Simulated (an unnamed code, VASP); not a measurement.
# Si40Ge61 (amorphous Si0.4Ge0.6): VASP beside the unnamed code, part 2 of 2

Wanted: the spread between two codes on one cell, functional and k mesh. Of the first pair: The structure shown is the start of the unnamed-code relaxation below; VASP solves that cell, so the two are compared at the walk's first step.

VASP 6.6.1 and the unnamed code.

So far. Step 3 (VASP: single point, RPBE, start cell, pair 1): The run ends at a pressure of 1.10 GPa, with forces up to 1.3 eV/Å.

## 4. Differences

Known differences besides the potentials themselves: the cutoff is 420 eV in the unnamed code and 410 eV in VASP (PREC = Accurate, projectors in real space); the unnamed code makes its cores anew for this functional, VASP keeps those of its PBE data sets. Total energies have different zeros and are not compared.

Forces on 10 of the 101 atoms, those with the largest forces and the largest differences (eV/Å; atoms numbered as in POSCAR):

| atom | unnamed code x, y, z | VASP x, y, z |
| --- | --- | --- |
| Si15 | -0.873, 0.357, -0.148 | -0.879, 0.362, -0.149 |
| Si32 | 0.764, 0.028, 0.697 | 0.766, 0.032, 0.699 |
| Si39 | 0.300, 1.173, -0.358 | 0.292, 1.170, -0.362 |
| Ge50 | 0.290, 0.149, -0.265 | 0.301, 0.137, -0.276 |
| Ge59 | -0.537, -1.042, 0.085 | -0.545, -1.043, 0.086 |
| Ge81 | 0.025, -0.081, -0.988 | 0.026, -0.087, -0.996 |
| Ge84 | 0.051, 0.051, -1.039 | 0.052, 0.046, -1.037 |
| Ge85 | -0.486, -0.368, 0.091 | -0.472, -0.358, 0.090 |
| Ge89 | 0.134, -0.006, 0.392 | 0.130, -0.006, 0.407 |
| Ge97 | -0.382, 0.471, 0.943 | -0.371, 0.467, 0.953 |

The forces differ by 5.5 meV/Å r.m.s., which is 1.6 % of the r.m.s. force of 0.342 eV/Å (both taken over all components).

## 5. The unnamed code: relaxation, RPBE

This run makes the geometry at which the two programs are then compared. The cell compared in this pair holds 2298.87 Å³, against 2238.99 Å³ for the pair before.

The structure compared here is the end of the unnamed-code relaxation.

This is the run of step 2 again, met here at its other cell.

## 6. VASP: single point, RPBE, relaxed cell, pair 2

The same cell, functional, mesh and smearing now go to VASP, with its own data sets.

The input, INCAR:

```
SYSTEM = Si40Ge61
PREC = Accurate
ENCUT = 500
EDIFF = 1E-06
NELM = 120
ISMEAR = -1
SIGMA = 0.05
LREAL = Auto
ALGO = Normal
GGA = RP
NBANDS = 592
LORBIT = 11
LWAVE = .FALSE.
LCHARG = .FALSE.
ISIF = 2
LASPH = .TRUE.
GGA_COMPAT = .FALSE.
EFERMI = MIDGAP
NCORE = 2
```

The input, POSCAR:

```
Si40Ge61
1.0
   13.2587320000      0.2039120000     -0.1821000000
    0.2039120000     13.0957670000     -0.2536470000
   -0.1821000000     -0.2536470000     13.2503040000
Si Ge
40 61
Direct
    0.5561400000      0.1307700000      0.4746000000
    0.6757600000      0.1448700000      0.2068800000
    0.5920200000      0.8547300000      0.8712300000
    0.0246600000      0.7480100000      0.5442200000
    0.2889600000      0.6710300000      0.3892200000
    0.8963000000      0.5635600000      0.1484500000
    0.6653900000      0.8271700000      0.5470400000
    0.1515000000      0.9182900000      0.7340800000
    0.7816700000      0.8613600000      0.4193700000
    0.5751800000      0.6863200000      0.4792800000
    0.3463300000      0.7417600000      0.0995300000
    0.9606900000      0.2454400000      0.0636900000
    0.4978200000      0.1560000000      0.1705200000
    0.1954600000      0.4628500000      0.5798100000
    0.6883600000      0.9752900000      0.1382700000
    0.5245900000      0.4362400000      0.6834800000
    0.4385800000      0.4248600000      0.2470800000
    0.2833500000      0.8828600000      0.2000700000
    0.7628700000      0.3137100000      0.3829100000
    0.5840800000      0.8404100000      0.1924000000
    0.2213500000      0.7504100000      0.6696600000
    0.9850400000      0.6718800000      0.0379000000
    0.3944500000      0.2991000000      0.1185800000
    0.7067400000      0.8489200000      0.7287900000
    0.3346000000      0.5356500000      0.4988000000
    0.6467500000      0.1261800000      0.8625600000
    0.3988800000      0.7249300000      0.6855500000
    0.2617800000      0.7085900000      0.9449800000
    0.8780000000      0.0507800000      0.6415900000
    0.5754100000      0.9881000000      0.5777700000
[... 65 atom lines left out ...]
    0.8549800000      0.5730500000      0.3317700000
    0.7298700000      0.5575800000      0.0660400000
    0.2288200000      0.2552500000      0.2136900000
    0.2451900000      0.8882500000      0.8940600000
    0.4466300000      0.9135700000      0.2924200000
    0.0999500000      0.6127700000      0.6476900000
```

The input, KPOINTS:

```
Automatic mesh
0
Gamma
1 1 1
0 0 0
```

Potentials, in the order of the species: Si and Ge_d (PBE family, release 64).

Command:

```
mpirun -np 8 vasp_gam
```

Numbers of over 12 decimals in the logs are rounded to 6 here.

The program printed:

```text
[banner, memory and clock lines left out]
running    8 mpi-ranks, on    1 nodes
[...]
[... a notice as in an earlier step ...]

 LDA part: xc-table for (Slater+PW92), standard interpolation
 POSCAR, INCAR and KPOINTS ok, starting setup
[...]
entering main loop
       N       E                     dE             d eps       ncg     rms          rms(c)
DAV:   1     0.231461720999E+05    0.23146E+05   -0.36905E+05  1264   0.445E+03
DAV:   2     0.522342699391E+04   -0.17923E+05   -0.17355E+05  1184   0.111E+03
DAV:   3     0.585603261634E+03   -0.46378E+04   -0.44462E+04  1208   0.316E+02
DAV:   4    -0.350848391457E+03   -0.93645E+03   -0.86590E+03  1408   0.132E+02
[...]
DAV:  18    -0.435834355907E+03   -0.73273E-05   -0.48148E-05  1344   0.261E-02    0.329E-03
DAV:  19    -0.435834357161E+03   -0.12545E-05   -0.90881E-06  1136   0.206E-02    0.148E-03
DAV:  20    -0.435834357867E+03   -0.70597E-06   -0.44695E-06  1008   0.673E-03
   1 F= -.43583436E+03 E0= -.43578186E+03  d E =-.104987E+00
```

OUTCAR, selected parts (step 6):

```text
  FREE ENERGIE OF THE ION-ELECTRON SYSTEM (eV)
  ---------------------------------------------------
  free  energy   TOTEN  =      -435.8343578673 eV

  energy  without entropy=     -435.7293709062  energy(sigma->0) =     -435.78186439
```

The run ends at a pressure of -0.17 GPa, with forces up to 0.045 eV/Å.

## 7. Side by side

What differs besides the data sets and the points named for the pairs above, as far as they apply: the cutoff is 420 eV in the unnamed code and 500 eV in VASP (PREC = Accurate, projectors in real space). Total energies have different zeros and are not compared.

Both answers:

| quantity | unnamed code | VASP | difference |
| --- | --- | --- | --- |
| pressure (GPa) | 0.01 | -0.17 | +0.18 |
| gap on the k mesh (eV) | 0.173 | 0.172 | +0.001 |

The largest component of a force difference here is 17 meV/Å. A gap on the mesh is an upper bound, since the band edges may lie between its points.

## 8. Summary of results

| Item | Value |
| --- | --- |
| r.m.s. force difference (single point, RPBE, start cell, pair 1) | 1.6 % of the r.m.s. force |
| difference in gap on the k mesh (single point, RPBE, relaxed cell, pair 2) | 7.9e-4 eV |

In words: The r.m.s. force difference is 1.6 % of the r.m.s. force (single point, RPBE, start cell, pair 1), within the 3 % picked in this series as the mark of a large difference. Such differences can come from data sets, numerical settings and the points named under the comparisons, not from the functional's error against experiment.

[Lines on the potential files, build, host, timing and source positions are cut from VASP's logs without a mark.]

[Logs are printed without paths, hosts, clocks, repeated set-up lines and the standing remarks that a program may print on its own settings, such as how far it seeks lower states.]

[Hosts, paths, dates, database ids (printed as entryN), source tags and the programs' standing remarks are cut or masked in the printed files.]

[VASP runs that did not converge can be left out without a line of their own.]
